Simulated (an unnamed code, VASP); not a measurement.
# Cross-check of LaI2 (2H-LaI2, 1 layer) between VASP and the unnamed code

Aim: how closely do two programs agree when they are given the same cell, functional and k mesh? Of the first pair: The structure shown is the start of the unnamed-code relaxation below; VASP solves that cell, so the two are compared at the walk's first step.

Main program and level: unnamed code; plane waves, with VASP 6.6.1 beside it; PBE.

## (1) Starting point

The cell holds 3 atoms: 2 I and 1 La. Cell: a = 4.442 Å, b = 4.442 Å, c = 21.393 Å, α = 90.0°, β = 90.0°, γ = 120.0°. Vacuum lies along c.

## (2) the unnamed code: relaxation, PBE

The unnamed code runs on its default PAW (the set named soft_2) files.

The two programs are compared at the cell with which this relaxation starts, whose forces are those of its first step.

input.yaml reads:

```yaml
crystal:
  lattice:
    - [4.441932, 0.0, 0.0]
    - [-2.220966, 3.8468259539, 0.0]
    - [0.0, 0.0, 21.3926448915]
  atoms:
    - { symbol: I, position: [0.3333333333, 0.6666666667, 0.3973328236] }
    - { symbol: La, position: [0.0, 0.0, 0.5] }
    - { symbol: I, position: [0.3333333333, 0.6666666667, 0.6026671764] }
kpoints:
  mp_grid: { grid: [6, 6, 1] }
hamiltonian:
  xc: pbe
scf:
  occupations: { method: fermi_dirac, width: 0.05 }
  convergence: { dr2_threshold: 1.0e-08 }
efield:
  axis: 3
  dipole_correction: true
  ramp_position: 0.97
  ramp_width: 0.04
relax:
  f_tol: 0.01
  cell: { fix: [c, alpha, beta] }
output:
  write_potential: true
  write_density: true
  volumetric_format: npy
```

Launch:

```sh
> dft run input.yaml --threads 4 --pin off --max-ram 8192MiB --backend cpu --events-out ev --progress --plain --runs-dir out
```

Numbers of over 12 decimals in the logs are rounded to 6 here.

What it wrote:

```text
Warning: relax.cell: scf.convergence.dr2_threshold = 1e-8 eV is looser than the 3e-10 eV advised for a relaxation that steers and ends on the stress (1e-10 eV for each atom of the cell: 3). What an SCF threshold leaves in a stress goes as its square root, and in the free energy as the threshold itself, and one threshold admits the most on a small cell: [figures from the program's tests cut] Set scf.convergence.dr2_threshold to 3e-10 eV or tighter. The threshold is an SCF's pass mark: one that does not reach it within its budget of iterations ends unconverged, or closes short of it on a stop that the run arms, and scf.convergence.dr2_threshold's page says what that costs each kind of run
Engine: dft, aarch64-unknown-linux-gnu
Pseudopotentials: kind: paw
Pseudopotential: I, paw, valence charge 17, recommended cutoff 420 eV (normal), I.paw
Pseudopotential: La, paw, valence charge 11, recommended cutoff 420 eV (normal), La.paw
Functional definition: PBE
  parameter kappa = 0.804
  parameter beta = 0.066725
  exchange = pbe_x(kappa = kappa, mu = beta*pi^2/3)
  correlation = pbe_c(beta = beta)
Crystal: 3 atoms, lattice volume = 365.543 Å³
Basis set: ecut = 420 eV, 7193 PW (Γ), exchange–correlation on 60×60×288 points (8 copies of the dense FFT grid, shifted against one another)
Bands: 27, of which v1, the nominal top of the filled ones, is band 23 counted from 1 (22 counted from 0)
Symmetry: 6 space group operations
k-points: 7 of 36 (time reversal used)
Non-local potential: I, projectors of the file, l = 0: 2, l = 1: 2, l = 2: 2, l = 3: 2
Non-local potential: La, projectors of the file, l = 0: 3, l = 1: 2, l = 2: 2, l = 3: 3
PAW form: soft (Blöchl's): semilocal exchange-correlation on the pseudo side does not see the compensation charge
PAW one-centre angular grid: I, 590 points (default); XC on 64 Gauss nodes
PAW one-centre angular grid: La, 590 points (default); XC on 64 Gauss nodes
Initial density: superposition of atomic densities (neutral atoms: chi_scale 0, normalization atom), corrected by the library's trained network
Initial wavefunctions: pseudopotential atomic-orbital guess
Functional: x = pbe(κ = 0.804, μ = 0.219515), c = pbe(β = 0.066725)
SCF iter   1: F=—  HF=-21279.970524 eV  |F-HF|=—  |Δ(HF+E_count)|=         —  Δρ=2.29e-3  dr2=1.90e-2  ethr=1.77e-3  p=0.000 e·Å  D=2.10e-5 V/Å  ΔV_dip=-0.00 eV  dr2_dipole=1.24e-9  V_vac-E_F(+/−)=4.35/4.36 eV  ⟨swp⟩=7.6  Hψ=839  notcnv=0
efield: sawtooth ramp at fractional position 0.9700 (set: `efield.ramp_position`, or a place that a band, a saddle search or an elastic batch's reference lends), width 0.0400; the density the first Hamiltonian is built on has a dipole p = 0.000 e·Å; the dipole correction subtracts the counter field D = 2.10e-5 V/Å, which shifts the + side's vacuum level by -0.00 eV against the − side's; the planar-averaged density in the ramp window peaks in size at 1.3e-5 e/Å³
preconditioner: auto → LDOS  [metal: Δε(μ)=0.058 eV  Ē_g=4.147 eV  σ=0.050 eV  W_gap=0.28  n_scr=54 (ndim 8)  ℏωp=7.0 eV  f_vac=0.629  D(μ)=6.29/eV (n_scr^D=42)  β→1.0]
SCF iter   2: F=—  HF=-21279.974805 eV  |F-HF|=—  |Δ(HF+E_count)|=   4.28e-3  Δρ=1.30e-3  dr2=8.91e-3  ethr=4.23e-5  p=0.000 e·Å  D=6.49e-6 V/Å  ΔV_dip=-0.00 eV  dr2_dipole=1.70e-9  V_vac-E_F(+/−)=3.95/3.95 eV  ⟨swp⟩=2.9  Hψ=453  notcnv=0
SCF iter   3: F=—  HF=-21279.972394 eV  |F-HF|=—  |Δ(HF+E_count)|=   2.41e-3  Δρ=5.20e-4  dr2=1.15e-3  ethr=1.98e-5  p=0.000 e·Å  D=1.97e-6 V/Å  ΔV_dip=-0.00 eV  dr2_dipole=4.92e-11  V_vac-E_F(+/−)=4.00/4.00 eV  ⟨swp⟩=2.0  Hψ=378  notcnv=0
SCF iter   4: F=—  HF=-21279.972432 eV  |F-HF|=—  |Δ(HF+E_count)|=   3.86e-5  Δρ=1.82e-4  dr2=2.35e-4  ethr=2.56e-6  p=0.000 e·Å  D=2.03e-6 V/Å  ΔV_dip=-0.00 eV  dr2_dipole=5.98e-11  V_vac-E_F(+/−)=3.98/3.98 eV  ⟨swp⟩=2.0  Hψ=377  notcnv=0
SCF iter   5: F=—  HF=-21279.972514 eV  |F-HF|=—  |Δ(HF+E_count)|=   8.12e-5  Δρ=1.21e-4  dr2=7.18e-5  ethr=5.22e-7  p=0.000 e·Å  D=1.40e-6 V/Å  ΔV_dip=-0.00 eV  dr2_dipole=5.76e-11  V_vac-E_F(+/−)=3.98/3.98 eV  ⟨swp⟩=3.0  Hψ=332  notcnv=0
SCF iter   6: F=—  HF=-21279.972565 eV  |F-HF|=—  |Δ(HF+E_count)|=   5.16e-5  Δρ=4.45e-5  dr2=1.41e-5  ethr=1.59e-7  p=0.000 e·Å  D=2.46e-6 V/Å  ΔV_dip=-0.00 eV  dr2_dipole=7.76e-14  V_vac-E_F(+/−)=3.98/3.98 eV  ⟨swp⟩=3.0  Hψ=364  notcnv=0
SCF iter   7: F=—  HF=-21279.972568 eV  |F-HF|=—  |Δ(HF+E_count)|=   2.33e-6  Δρ=1.84e-5  dr2=1.65e-6  ethr=3.14e-8  p=0.000 e·Å  D=2.04e-6 V/Å  ΔV_dip=-0.00 eV  dr2_dipole=1.39e-13  V_vac-E_F(+/−)=3.98/3.98 eV  ⟨swp⟩=2.0  Hψ=235  notcnv=0
[...]
SCF iter   8: F=-21280.089066 eV  HF=-21280.089066 eV  |F-HF|=1.97e-8  |Δ(HF+E_count)|=   7.18e-8  Δρ=4.94e-7  dr2=7.88e-10  ethr=2.22e-11  p=-0.000 e·Å  D=-4.33e-6 V/Å  ΔV_dip=0.00 eV  dr2_dipole=1.56e-13  V_vac-E_F(+/−)=3.85/3.85 eV  ⟨swp⟩=10.0  Hψ=1315  notcnv=0
SCF 4 converged in 8 iterations: F = -21280.089066 eV  dr2 = 7.88e-10
relax step   4: F+E_penalty+E_count = -21280.08906632 eV  Δ(F+E_penalty+E_count) = -1.827e-3 eV  max|allowed force component| = 1.950e-3 eV/Å  Δτ_max = 0.0158 Å  P = +0.004 GPa  Ω = 349.937 Å³  energy of the carried Pulay correction = +3.774e-4 eV  fix = [c, alpha, beta]  reactions: c +0.003 GPa  (8 SCF iters, accepted)
Initial wavefunctions: pseudopotential atomic-orbital guess (no wavefunctions were taken with the density)
iter 1 solved again at ethr=4.90e-7 eV; its pass at ethr=3.10e-3 eV (dr2=2.20e-4 eV) is discarded
SCF iter   1: F=—  HF=-21280.088567 eV  |F-HF|=—  |Δ(HF+E_count)|=         —  Δρ=1.41e-5  dr2=1.17e-7  ethr=4.90e-7  p=-0.000 e·Å  D=-4.33e-6 V/Å  ΔV_dip=0.00 eV  dr2_dipole=8.70e-13  V_vac-E_F(+/−)=3.85/3.85 eV  ⟨swp⟩=4.3  Hψ=1432  notcnv=0
efield: sawtooth ramp at fractional position 0.9700 (set: `efield.ramp_position`, or a place that a band, a saddle search or an elastic batch's reference lends), width 0.0400; the density the first Hamiltonian is built on has a dipole p = -0.000 e·Å; the dipole correction subtracts the counter field D = -4.33e-6 V/Å, which shifts the + side's vacuum level by +0.00 eV against the − side's; the planar-averaged density in the ramp window peaks in size at 9.7e-6 e/Å³
eigensolver tolerance schedule: the retry pair's looser diagonalisation over-reported the residual by 1874.75 of it (diagonalisation noise at 0.42 of the residual, at the tolerance the schedule requests for it); recorded, not acted on — ethr = c·dr2/N_el stays at c = 1.0e-1
preconditioner: auto → LDOS  [metal: Δε(μ)=0.055 eV  Ē_g=4.496 eV  σ=0.050 eV  W_gap=0.27  n_scr=54 (ndim 8)  ℏωp=7.2 eV  f_vac=0.638  D(μ)=5.59/eV (n_scr^D=28)  β→1.0]
SCF iter   2: F=—  HF=-21280.088674 eV  |F-HF|=—  |Δ(HF+E_count)|=   1.07e-4  Δρ=3.91e-6  dr2=5.12e-8  ethr=2.61e-10  p=-0.000 e·Å  D=-4.52e-6 V/Å  ΔV_dip=0.00 eV  dr2_dipole=4.34e-13  V_vac-E_F(+/−)=3.85/3.85 eV  ⟨swp⟩=4.4  Hψ=568  notcnv=0
SCF iter   3: F=-21280.088674 eV  HF=-21280.088674 eV  |F-HF|=4.77e-9  |Δ(HF+E_count)|=   3.10e-8  Δρ=1.24e-6  dr2=5.99e-9  ethr=2.22e-11  p=-0.000 e·Å  D=-4.42e-6 V/Å  ΔV_dip=0.00 eV  dr2_dipole=6.78e-16  V_vac-E_F(+/−)=3.85/3.85 eV  ⟨swp⟩=8.9  Hψ=1437  notcnv=0
SCF 5 converged in 3 iterations: F = -21280.088674 eV  dr2 = 5.99e-9
relax step   5: F+E_penalty+E_count = -21280.08867374 eV  Δ(F+E_penalty+E_count) = +3.926e-4 eV  max|allowed force component| = 1.981e-3 eV/Å  Δτ_max = 0.0000 Å  P = +0.004 GPa  Ω = 349.937 Å³  fix = [c, alpha, beta]  reactions: c +0.004 GPa  stress off target by 4.74e-3 GPa on what of the cell is left free  SCF on the basis re-selected at this cell (its energy is not comparable with the rows above)  (3 SCF iters)
basis re-selected at this cell: Δ(F+E_penalty+E_count) = +3.926e-4 eV, ΔP = +0.000 GPa vs the last step (what re-selecting the basis moved, of the pressure what is left beyond the Pulay correction that the steps carried, after the strain that the cell walked since its last selection, with what the two solves' SCF thresholds leave and, on support functions, any second-order correction that the steps lacked; it is no m [...]
WARN: The input density's exchange-correlation potential varies sharply where the density is thin. Do not read a vacuum level from v_tot or v_xc, or from such a field of the output density. On a cell that repeats whose density bears no net charge and no dipole along the vacuum's axis use v_es (v_loc + v_h of the components); under efield.dipole_correction with no amplitude use v_es + v_field, which holds any external [...]
SCF converged after 3 iterations
Free energy (F): -21280.088674 eV
Harris-Foulkes:  -21280.088674 eV  (|F-HF|=4.77e-9)
Internal energy: -21280.046418 eV  (E = F + TS)
E sigma→0 (E₀):  -21280.067546 eV
Entropy (-TS):   -0.042255 eV (-14.085 meV/atom)
Fermi energy:    0.408587 eV
Dipole field:    D = -0.000004 V/Å  (p = -0.000009 e·Å, saw-weighted, corrected)
Work function:   Φ+ = 3.8459 eV   Φ− = 3.8458 eV
Levels:          The Fermi level and band energies are counted from a zero that moves with the ramp; work functions are not
--- Per-component energies (eV) ---
  E_band       = -1176.091360
  E_kinetic    = 568.332407
  E_local      = -23779.128253  (includes V_loc(G=0)·N_el)
  E_nonlocal   = -85.105783
  E_hartree    = 11710.888881
  E_xc         = -394.547178
  E_vxc        = -403.532664  (∫ρ·V_xc dr)
  E_paw        = -15050.035590  (= ΣΔE_a)
  E_vpaw       = -898.425901  (= ΣTr[D̂ρ^β])
  E_aug_tail   = -0.000027  (compensation charges beyond the density's cutoff)
  E_efield     = 0.000000  (sawtooth field / dipole correction)
  E_vefield    = 0.000042  (∫n·V_field dr)
  E_ewald      = 5749.549125
  E_smearing   = -0.042255  (= −TS)
  E_closure    = 0.000000  (closes the sum)
  Σ components = -21280.088674   (vs F -21280.088674, Δ=0.00e0)
--- Forces (eV/Å), atoms counted from 1 ---
  atom   1  I      0.00000000    -0.00000000    -0.00198153
  atom   2  La     0.00000000    -0.00000000     0.00002846
  atom   3  I     -0.00000000    -0.00000000     0.00195294
  max |Σ_I F_I| component: 1.31e-7 eV/Å
--- Stress (GPa, compression-positive) ---
        0.004737       0.000000      -0.000000
        0.000000       0.004737      -0.000000
       -0.000000      -0.000000       0.003688
  P = ⅓ Tr σ = 0.0044 GPa (0.044 kbar)
--- Band table (eV; the first three rows and the last of 7) ---
  k-point 0: bands = [... 19 lower, -2.8021, -2.6813, -2.6813, 0.7283, 1.0997, 1.4055, 1.4055, 1.5185]
  k-point 1: bands = [... 19 lower, -2.8554, -2.7855, -2.7462, 0.5569, 1.2435, 1.3608, 1.4187, 1.4393]
  k-point 2: bands = [... 19 lower, -3.1573, -2.9486, -2.7793, 0.2749, 1.2956, 1.3447, 1.3498, 1.5151]
  k-point 6: bands = [... 19 lower, -3.6647, -3.3143, -3.1349, 0.7305, 1.2134, 1.3445, 1.3878, 1.4679]
--- Relaxed structure (4 steps of the walk, 4 accepted, 1 SCFs on fresh bases) ---
  F+E_penalty+E_count = -21280.08867374 eV   max|allowed force component| = 1.981e-3 eV/Å   (the final SCF, on the basis selected at the relaxed cell)
  cell:  # Å, volume = 349.9366 Å³
    - [4.346074, 0.0, 0]
    - [-2.173037, 3.763811, 0]
    - [0, 0, 21.3926448915]
  atoms:
    - { symbol: I, position: [0.333333, 0.666667, 0.402821] }
    - { symbol: La, position: [0, -2.878355989888598e-17, 0.500000] }
    - { symbol: I, position: [0.333333, 0.666667, 0.597179] }
```

Elapsed: 9.2 s, on 4 threads of Arm Neoverse V2, shared host; peak memory 0.63 GiB.

(Continued in part 2 of 2.)

[Lines on the potential files, build, host, timing and source positions are cut from VASP's logs without a mark.]

[Logs are printed without paths, hosts, clocks, repeated set-up lines and the standing remarks that a program may print on its own settings, such as how far it seeks lower states.]

[Hosts, paths, dates, database ids (printed as entryN), source tags and the programs' standing remarks are cut or masked in the printed files.]

[VASP runs that did not converge can be left out without a line of their own.]
